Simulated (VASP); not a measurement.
Method: PBE GGA, VASP's PBE PAW potentials (set 64) (plane waves; VASP).

Input for VASP

POSCAR:
```
Tm
1
    1.7794568770    -3.0821097926    -0.0000000000
    1.7794568770     3.0821097926     0.0000000000
   -0.0000000000     0.0000000000     5.5223051023
Tm
2
Direct
  0.3333330000   0.6666670000   0.2500000000
  0.6666670000   0.3333330000   0.7500000000
```

### KPOINTS
```
k-points along high-symmetry lines
10
Line-mode
Reciprocal
  0.000000   0.000000   0.000000 ! GAMMA
 -0.000000   0.500000   0.000000 ! M

 -0.000000   0.500000   0.000000 ! M
 -0.333333   0.666667   0.000000 ! K

 -0.333333   0.666667   0.000000 ! K
  0.000000   0.000000   0.000000 ! GAMMA

  0.000000   0.000000   0.000000 ! GAMMA
  0.000000   0.000000   0.500000 ! A

  0.000000   0.000000   0.500000 ! A
 -0.000000   0.500000   0.500000 ! L

 -0.000000   0.500000   0.500000 ! L
 -0.333333   0.666667   0.500000 ! H

 -0.333333   0.666667   0.500000 ! H
  0.000000   0.000000   0.500000 ! A

 -0.000000   0.500000   0.500000 ! L
 -0.000000   0.500000   0.000000 ! M

 -0.333333   0.666667   0.500000 ! H
 -0.333333   0.666667   0.000000 ! K
```

### INCAR
```
# general
SYSTEM  = Tm
PREC    = Accurate
ENCUT   = 400
LREAL   = F
LASPH   = T
ICHARG  = 11

# electronic loop
EDIFF   = 1E-7
NELM    = 100
ALGO    = Normal
LMAXMIX = 6

# smearing
ISMEAR  = 0
SIGMA   = 0.05

# functional
GGA     = PE

# output
LWAVE   = F
LCHARG  = F
LORBIT  = 11
```

POTCAR, in this order: Tm_3 (PBE.64 set). Program: vasp_std. Read from the step before: CHGCAR.

What VASP printed:

### OSZICAR
```
       N       E                     dE             d eps       ncg     rms          rms(c)
DAV:   1     0.542193878757E+02    0.54219E+02   -0.74949E+03  2364   0.109E+03
DAV:   2    -0.502053149276E+01   -0.59240E+02   -0.58123E+02  2423   0.349E+02
DAV:   3    -0.912544863874E+01   -0.41049E+01   -0.36711E+01  3865   0.548E+01
DAV:   4    -0.922822031345E+01   -0.10277E+00   -0.10103E+00  3678   0.768E+00
DAV:   5    -0.922965695201E+01   -0.14366E-02   -0.14298E-02  3297   0.792E-01
DAV:   6    -0.922969566236E+01   -0.38710E-04   -0.38705E-04  3660   0.125E-01
DAV:   7    -0.922969630821E+01   -0.64585E-06   -0.64578E-06  3376   0.134E-02
DAV:   8    -0.922969631783E+01   -0.96243E-08   -0.91441E-08  2599   0.175E-03
   1 F= -.92296963E+01 E0= -.92274199E+01  d E =-.455288E-02
```

OUTCAR:
```
 val. band max:        2.9640905587   @ k =   0.0000   0.3333   0.0000

 cond. band min:       2.9703621322   @ k =   0.0000   0.2222   0.0000



 k-point     1 :       0.0000    0.0000    0.0000
  band No.  band energies     occupation
      1     -22.7976      2.00000
      2     -22.3284      2.00000
      3     -22.3284      2.00000
      4     -22.2323      2.00000
      5     -22.2323      2.00000
      6     -22.1874      2.00000
      7      -2.7909      2.00000
      8       0.5995      2.00000
      9       3.8277      0.00000
     10       4.8936      0.00000
     11       4.8936      0.00000
     12       5.3716      0.00000
     13       5.6309      0.00000

 k-point     2 :       0.0000    0.0556    0.0000
  band No.  band energies     occupation
      1     -22.7921      2.00000
      2     -22.3390      2.00000
      3     -22.3321      2.00000
      4     -22.2437      2.00000
      5     -22.2336      2.00000
      6     -22.1902      2.00000
      7      -2.7178      2.00000
      8       0.6722      2.00000
      9       3.7577      0.00000
     10       4.6779      0.00000
     11       4.9626      0.00000
     12       5.5292      0.00000
     13       5.5567      0.00000

 k-point     3 :       0.0000    0.1111    0.0000
  band No.  band energies     occupation
      1     -22.7760      2.00000
      2     -22.3699      2.00000
      3     -22.3429      2.00000
      4     -22.2764      2.00000
      5     -22.2376      2.00000
      6     -22.1985      2.00000
      7      -2.5023      2.00000
      8       0.8822      2.00000
      9       3.5634      0.00000
     10       4.2818      0.00000
     11       5.1683      0.00000
     12       5.2755      0.00000
     13       5.7289      0.00000

 k-point     4 :       0.0000    0.1667    0.0000
  band No.  band energies     occupation
      1     -22.7501      2.00000
      2     -22.4173      2.00000
      3     -22.3589      2.00000
      4     -22.3254      2.00000
...
```

The 4f electrons are frozen in the core of the lanthanide potential, so 4f levels and their magnetism are missing. Tm is a metal: the "val. band max" and "cond. band min" that VASP prints are only the levels nearest the Fermi level on this path, not the edges of a gap. The density is held fixed in this step, so its total energy and stress have no physical meaning.

The crystal is elemental Tm in the hcp structure, run without spin polarization. It was relaxed first.
